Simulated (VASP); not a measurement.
Wanted: the native input for a VASP 6.6.1 run.

* Task: electric field gradients
* Functional: PBE
* Potentials or basis: VASP PAW PBE potentials, release 64 (Ce, C)
* Cutoff: 520 eV
* k mesh: 12 × 12 × 12
* Occupations: fermi-dirac, width 0.08 eV
* Spin: collinear spin, typed start
* Starting moments: [1.0, 0.0] μB
* Dipole correction: no
* Further INCAR settings: ALGO = Fast; EDIFF = 1e-08; NBANDS = 19

The structure of CeC lies in POSCAR:

```
CeC
1.0
    0.0000000000      2.5520106908      2.5520106908
    2.5520106908      0.0000000000      2.5520106908
    2.5520106908      2.5520106908      0.0000000000
Ce C
1 1
Direct
    0.0000000000      0.0000000000      0.0000000000
    0.5000000000      0.5000000000      0.5000000000
```

The cell comes from a database or a generator and needn't be the stable form of this composition.

The cell isn't the ideal one: volume scaled by 0.95, PAW files.

These files were run (other wordings do the same):

INCAR

```
SYSTEM = CeC
  ALGO = Fast
  EDIFF = 1E-8
  ENCUT = 520
  GGA = PE
  ISIF = 2
  ISMEAR = -1
  ISPIN = 2
  LASPH = .TRUE.
  LCHARG = .FALSE.
  LEFG = .TRUE.
  LMAXMIX = 6
  LORBIT = 11
  LREAL = .FALSE.
  LWAVE = .FALSE.
  MAGMOM = 1 0
  NBANDS = 19
  NELM = 150
  PREC = Accurate
  SIGMA = 0.08
```

KPOINTS

```
k-points
0
G
  12 12 12
  0 0 0
```

Potentials or basis: VASP PAW PBE potentials, release 64 (Ce, C).

Launch:

```bash
$ cat potpaw_PBE.64/Ce/POTCAR potpaw_PBE.64/C/POTCAR > POTCAR
$ mpirun -np 1 vasp_std > vasp.out
```

Results of the run:

The pressure is 6.5 GPa. The band gap on the k mesh is none (metal or under the smearing width) and the net moment is 0.00 μB per cell. The valence electrons inside the program's atomic spheres are Ce 9.74; C 2.30.

Caveat: the magnetic or orbital state may not be the lowest; spin-orbit coupling is left out, which moves the levels of the heavy elements; without U or exact exchange the f levels are misplaced, which can close gaps and shift moments and volumes.

Wall time 4.4 min on 1 thread of Intel(R) Xeon(R) 6975P-C (Granite Rapids) (shared host), peak memory 0.25 GiB.
